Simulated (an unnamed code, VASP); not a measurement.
# Al15Ga41N56 (GaN/AlGaN (0001) stack, 9 of 24 barrier cations Ga) in two plane-wave programs, part 2 of 2

Wanted: the spread between two codes on one cell, functional and k mesh. The structure shown is the start of the unnamed-code relaxation below; VASP solves that cell, so the two are compared at the walk's first step.

VASP 6.6.1 and the unnamed code.

So far: Starting point; the unnamed code: relaxation, PBE.

## 3. VASP: single point, PBE, start cell

Level of this step: PBE; plane waves and PAW (Ga_d, N, Al) (VASP).

The same cell, functional, mesh and smearing now go to VASP, with its own data sets.

Lines of VASP's logs that name or quote its potential files are left out.

The input, INCAR:

```
SYSTEM = Al15Ga41N56
PREC = Accurate
ENCUT = 520
EDIFF = 1E-06
NELM = 120
ISMEAR = -1
SIGMA = 0.025
LREAL = Auto
ALGO = Normal
GGA = PE
NBANDS = 512
LORBIT = 11
LWAVE = .FALSE.
LCHARG = .FALSE.
ISIF = 2
LASPH = .TRUE.
GGA_COMPAT = .FALSE.
EFERMI = MIDGAP
KPAR = 4
```

The input, POSCAR:

```
Al15Ga41N56
1.0
    6.4400000000      0.0000000000      0.0000000000
   -3.2200000000      5.5772000000      0.0000000000
    0.0000000000      0.0000000000     35.9600000000
Ga N Al
41 56 15
Direct
    0.1696336883      0.3316897368      0.0175806452
    0.0030463048      0.9979559636      0.0907897664
    0.1654043392      0.3322993617      0.1639905451
    0.0008820940      0.0015778527      0.2359093437
    0.1678580538      0.3314925052      0.3091796440
    0.9978627168      0.9989241914      0.3817992214
    0.1643902648      0.3339668651      0.4556395996
    0.0005379979      0.0045542566      0.5278309232
    0.1682167503      0.3356881589      0.8772191324
    0.0015499685      0.0020440364      0.9465100111
    0.1672878998      0.8336441225      0.0175194661
    0.0030460531      0.5005020440      0.0905005562
    0.1659159920      0.8334468909      0.1632591769
    0.0017450964      0.5015957828      0.2359204672
    0.1660933624      0.8334289608      0.3086596218
    0.9990413342      0.4964677616      0.3820800890
    0.1655586298      0.8312414832      0.4554810901
    0.0042460386      0.5009144374      0.5273109010
    0.1680911925      0.8336979129      0.7380700779
    0.9959979350      0.4934554974      0.8080005562
    0.0001711059      0.4991931435      0.9468103448
    0.6692233051      0.3282292190      0.0175305895
    0.4998038832      0.9993903751      0.0912096774
    0.6641251749      0.3341820268      0.1637208009
    0.5016270904      0.0006454852      0.2364905451
    0.6725988508      0.3363157140      0.3095105673
    0.5032863983      0.0028150326      0.3819187987
    0.6611972859      0.3286057520      0.4542602892
    0.4974371509      0.9963960410      0.5282703003
    0.6675220596      0.3321559205      0.5995912125
[... 76 atom lines left out ...]
    0.4980619586      0.9966829233      0.8070689655
    0.6650837004      0.3324965933      0.8770800890
    0.6695020387      0.8293767482      0.5986512792
    0.4971419940      0.4976690813      0.8075111235
    0.6693957597      0.8359033207      0.8767908788
    0.5025309768      0.5030122642      0.9461902113
```

The input, KPOINTS:

```
Automatic mesh
0
Gamma
3 3 1
0 0 0
```

Potentials, in the order of the species: Ga_d, N and Al (PBE family, release 64).

Started as:

```bash
mpirun -np 16 vasp_std
```

Numbers of over 12 decimals in the logs are rounded to 6 here.

The log of the run:

```text
[banner, memory and clock lines left out]
running   16 mpi-ranks, on    1 nodes
[...]
|                                                                             |
|           W    W    AA    RRRRR   N    N  II  N    N   GGGG   !!!           |
|           W    W   A  A   R    R  NN   N  II  NN   N  G    G  !!!           |
|           W    W  A    A  R    R  N N  N  II  N N  N  G       !!!           |
|           W WW W  AAAAAA  RRRRR   N  N N  II  N  N N  G  GGG   !            |
|           WW  WW  A    A  R   R   N   NN  II  N   NN  G    G                |
|           W    W  A    A  R    R  N    N  II  N    N   GGGG   !!!           |
|                                                                             |
|     For optimal performance we recommend to set                             |
|       NCORE = 2 up to number-of-cores-per-socket                            |
|     NCORE specifies how many cores store one orbital (NPAR=cpu/NCORE).      |
|     This setting can greatly improve the performance of VASP for DFT.       |
|     The default, NCORE=1 might be grossly inefficient on modern             |
|     multi-core architectures or massively parallel machines. Do your        |
|     Unfortunately you need to use the default for GW and RPA                |
|     calculations (for HF NCORE is supported but not extensively tested      |
|     yet).                                                                   |
|                                                                             |

 LDA part: xc-table for (Slater+PW92), standard interpolation
 POSCAR, INCAR and KPOINTS ok, starting setup
[...]
entering main loop
       N       E                     dE             d eps       ncg     rms          rms(c)
DAV:   1     0.159830703002E+05    0.15983E+05   -0.29561E+05  5120   0.283E+03
DAV:   2     0.356395446982E+04   -0.12419E+05   -0.11836E+05  5120   0.833E+02
DAV:   3    -0.225409883022E+03   -0.37894E+04   -0.35313E+04  6312   0.308E+02
DAV:   4    -0.783286571270E+03   -0.55788E+03   -0.54639E+03  6296   0.119E+02
[...]
DAV:  18    -0.719833622728E+03   -0.19083E-05   -0.66444E-05  9256   0.601E-02    0.795E-03
DAV:  19    -0.719833629894E+03   -0.71662E-05   -0.84318E-05  5672   0.239E-02    0.749E-03
DAV:  20    -0.719833629544E+03    0.34970E-06   -0.38626E-06  3984   0.202E-02
   1 F= -.71983363E+03 E0= -.71983363E+03  d E =-.309853E-14
```

Parts of OUTCAR (step 3):

```text
  FREE ENERGIE OF THE ION-ELECTRON SYSTEM (eV)
  ---------------------------------------------------
  free  energy   TOTEN  =      -719.8336295444 eV

  energy  without entropy=     -719.8336295444  energy(sigma->0) =     -719.83362954

[... 2 further parts left out ...]
[key lines of the parts left out:]
E-fermi :   6.3708
```

The run ends at a pressure of -0.94 GPa, with forces up to 1.7 eV/Å.

## 4. Comparison

Known differences besides the potentials themselves: the cutoff is 420 eV in the unnamed code and 520 eV in VASP (PREC = Accurate, projectors in real space). Total energies have different zeros and are not compared.

Forces on 10 of the 112 atoms, those with the largest forces and the largest differences (eV/Å; atoms numbered as in POSCAR):

```csv
atom,"unnamed code x, y, z","VASP x, y, z"
N53,"0.417, -0.366, -0.018","0.418, -0.389, -0.027"
N54,"1.298, 0.606, 0.080","1.311, 0.612, 0.081"
N63,"0.629, 0.490, 0.039","0.645, 0.500, 0.053"
N67,"-1.422, 0.262, 0.878","-1.435, 0.270, 0.880"
N78,"0.892, -0.766, 0.800","0.905, -0.775, 0.803"
N79,"-0.391, 1.078, -0.578","-0.390, 1.097, -0.592"
N80,"-1.075, -0.803, -0.748","-1.087, -0.811, -0.757"
N93,"0.116, -1.283, 0.874","0.116, -1.299, 0.877"
N94,"0.008, -0.151, 1.693","0.008, -0.152, 1.691"
N96,"-0.311, -0.707, -1.035","-0.310, -0.725, -1.050"
```

The forces differ by 6.1 meV/Å r.m.s., which is 1.5 % of the r.m.s. force of 0.412 eV/Å (both taken over all components).

## 5. Results

* r.m.s. force difference (single point, PBE, start cell): 1.5 % of the r.m.s. force

The r.m.s. force difference is 1.5 % of the r.m.s. force (single point, PBE, start cell), within the 3 % picked in this series as the mark of a large difference. VASP runs on this material, other cells and data sets included, that failed, so that no pair exists: single point, PBE (timeout). Such differences can come from data sets, numerical settings and the points named under the comparisons, not from the functional's error against experiment.

[Lines on the potential files, build, host, timing and source positions are cut from VASP's logs without a mark.]

[Logs are printed without paths, hosts, clocks, repeated set-up lines and the standing remarks that a program may print on its own settings, such as how far it seeks lower states.]

[Hosts, paths, dates, database ids (printed as entryN), source tags and the programs' standing remarks are cut or masked in the printed files.]

[VASP runs that did not converge can be left out without a line of their own.]
